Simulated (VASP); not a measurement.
Output of a VASP run:

OSZICAR:
```
       N       E                     dE             d eps       ncg     rms          rms(c)
DAV:   1     0.326926135166E+03    0.32693E+03   -0.19261E+04  5096   0.157E+03
DAV:   2    -0.133030620108E+02   -0.34023E+03   -0.33122E+03  4792   0.423E+02
DAV:   3    -0.309958295498E+02   -0.17693E+02   -0.17137E+02  5848   0.106E+02
DAV:   4    -0.313817134577E+02   -0.38588E+00   -0.38517E+00  4912   0.156E+01
DAV:   5    -0.313906409353E+02   -0.89275E-02   -0.89271E-02  5608   0.271E+00    0.163E+01
DAV:   6    -0.326070256816E+02   -0.12164E+01   -0.34565E+01  5120   0.594E+01    0.171E+01
DAV:   7    -0.294994226190E+02    0.31076E+01   -0.15659E+01  5024   0.420E+01    0.617E+00
DAV:   8    -0.294812098800E+02    0.18213E-01   -0.75484E-01  4720   0.488E+00    0.237E+00
DAV:   9    -0.294625132032E+02    0.18697E-01   -0.12204E-01  5176   0.313E+00    0.910E-01
DAV:  10    -0.294640663033E+02   -0.15531E-02   -0.74006E-03  5000   0.676E-01    0.564E-01
DAV:  11    -0.294637639659E+02    0.30234E-03   -0.22214E-03  5360   0.349E-01    0.262E-01
DAV:  12    -0.294637248992E+02    0.39067E-04   -0.34607E-04  5000   0.155E-01    0.149E-01
DAV:  13    -0.294637076391E+02    0.17260E-04   -0.78117E-05  5360   0.675E-02    0.694E-02
DAV:  14    -0.294637063916E+02    0.12475E-05   -0.59210E-06  4944   0.210E-02    0.338E-02
DAV:  15    -0.294637064211E+02   -0.29457E-07   -0.10313E-06  5240   0.951E-03    0.114E-02
DAV:  16    -0.294637064536E+02   -0.32509E-07   -0.13560E-07  2984   0.314E-03
   1 F= -.29463706E+02 E0= -.29462887E+02  d E =-.294637E+02  mag=     4.2636
       N       E                     dE             d eps       ncg     rms          rms(c)
DAV:   1    -0.294643057651E+02   -0.59934E-03   -0.13228E-02  4696   0.931E-01    0.173E-01
DAV:   2    -0.294638943370E+02    0.41143E-03   -0.70137E-04  5400   0.281E-01    0.842E-02
DAV:   3    -0.294638484901E+02    0.45847E-04   -0.43220E-04  5160   0.220E-01    0.698E-02
DAV:   4    -0.294638008598E+02    0.47630E-04   -0.17553E-04  5160   0.140E-01    0.159E-02
DAV:   5    -0.294638003847E+02    0.47511E-06   -0.76350E-06  4784   0.220E-02    0.845E-03
DAV:   6    -0.294637997227E+02    0.66205E-06   -0.77100E-07  5192   0.826E-03    0.424E-03
DAV:   7    -0.294637995781E+02    0.14462E-06   -0.19159E-07  3704   0.394E-03    0.175E-03
DAV:   8    -0.294637995870E+02   -0.89885E-08   -0.22646E-08  2368   0.155E-03
   2 F= -.29463800E+02 E0= -.29462971E+02  d E =-.931334E-04  mag=     4.2674
       N       E                     dE             d eps       ncg     rms          rms(c)
DAV:   1    -0.294643373708E+02   -0.53779E-03   -0.13104E-02  4696   0.927E-01    0.172E-01
DAV:   2    -0.294639298558E+02    0.40751E-03   -0.69352E-04  5384   0.279E-01    0.836E-02
DAV:   3    -0.294638845540E+02    0.45302E-04   -0.42658E-04  5168   0.219E-01    0.693E-02
DAV:   4    -0.294638376375E+02    0.46916E-04   -0.17327E-04  5160   0.140E-01    0.158E-02
DAV:   5    -0.294638371698E+02    0.46776E-06   -0.75251E-06  4760   0.219E-02    0.844E-03
DAV:   6    -0.294638365185E+02    0.65130E-06   -0.76634E-07  5176   0.823E-03    0.424E-03
DAV:   7    -0.294638363762E+02    0.14231E-06   -0.19081E-07  3688   0.392E-03    0.174E-03
DAV:   8    -0.294638363847E+02   -0.85683E-08   -0.22462E-08  2328   0.154E-03
   3 F= -.29463836E+02 E0= -.29462999E+02  d E =-.129931E-03  mag=     4.2712
```

### OUTCAR
```
------------------------ aborting loop because EDIFF is reached ----------------------------------------
  FORCE on cell =-STRESS in cart. coord.  units (eV):
  Direction    XX          YY          ZZ          XY          YZ          ZX
  --------------------------------------------------------------------------------------
  Total        0.0055463      0.0055463      0.0138559      0.0000000      0.0000000      0.0000000
  in kB        0.1274410      0.1274410      0.3183782      0.0000000      0.0000000      0.0000000
  external PRESSURE =       0.1910868 kB  Pullay stress =       0.0000000 kB
  volume of cell :       69.73
      direct lattice vectors                 reciprocal lattice vectors
     1.950037962 -3.377564894  0.000000000     0.256405265 -0.148035646  0.000000000
     1.950037962  3.377564894  0.000000000     0.256405265  0.148035646  0.000000000
    -0.000000000  0.000000000  5.293293654    -0.000000000 -0.000000000  0.188918293
 POSITION                                       TOTAL-FORCE (eV/Angst)
 -----------------------------------------------------------------------------------
     -0.00000      0.00000      2.64665         0.000000      0.000000      0.000000
      0.00000      0.00000      0.00000         0.000000      0.000000      0.000000
      1.95004      1.12586      1.32332        -0.000000      0.000000     -0.000000
      1.95004     -1.12586      3.96997        -0.000000     -0.000000      0.000000
 -----------------------------------------------------------------------------------
    total drift:                                0.000000      0.000000      0.000000
  FREE ENERGIE OF THE ION-ELECTRON SYSTEM (eV)
  ---------------------------------------------------
  free  energy   TOTEN  =       -29.4638363847 eV

  energy  without entropy=      -29.4613245186  energy(sigma->0) =      -29.46299910

 total charge

# of ion       s       p       d       tot
------------------------------------------
    1        0.319   6.286   5.259  11.864
    2        0.319   6.286   5.259  11.864
    3        1.120   1.349   0.085   2.554
    4        1.120   1.349   0.085   2.554
--------------------------------------------------
tot          2.878  15.271  10.686  28.836

 magnetization (x)

# of ion       s       p       d       tot
------------------------------------------
    1        0.019   0.017   2.115   2.151
    2        0.019   0.017   2.115   2.151
    3       -0.009  -0.077   0.006  -0.081
    4       -0.009  -0.077   0.006  -0.081
--------------------------------------------------
tot          0.020  -0.120   4.240   4.140

 reached required accuracy - stopping structural energy minimisation
```
(Selected blocks of OUTCAR.)

POSCAR:
```
MnSb
1
    1.9519575609    -3.3808897382     0.0000000000
    1.9519575609     3.3808897382     0.0000000000
    0.0000000000     0.0000000000     5.2828876825
Mn Sb
2 2
Direct
  0.0000000000   1.0000000000   0.5000000000
  0.0000000000   1.0000000000   1.0000000000
  0.3333330000   0.6666670000   0.2500000000
  0.6666670000   0.3333330000   0.7500000000
```

### Question
Write an INCAR and KPOINTS that could have produced this output.

### Answer
One answer among several that fit: the input of the run itself, LDA (Ceperley-Alder, Perdew-Zunger), plane waves, VASP's LDA PAW potentials (set 64).

### KPOINTS
```
Automatic mesh
0
Gamma
9 9 6
0 0 0
```

**INCAR**
```
SYSTEM = MnSb
PREC = Accurate; ENCUT = 520; LREAL = .FALSE.
LASPH = .TRUE.
EDIFF = 1E-7; NELM = 100; ALGO = Normal
LMAXMIX = 4
ISMEAR = 1; SIGMA = 0.1
MAGMOM = 2*2.1 2*-0.1
ISPIN = 2
IBRION = 2; NSW = 30; ISIF = 4
EDIFFG = -0.01
LWAVE = .FALSE.; LCHARG = .FALSE.; LORBIT = 10
```

POTCAR, in this order: Mn_pv Sb (LDA.64 set). Program: vasp_std.

The compound is MnSb in the NiAs type structure. This run relaxes it. Symmetry was kept, so distortions that lower it aren't found.
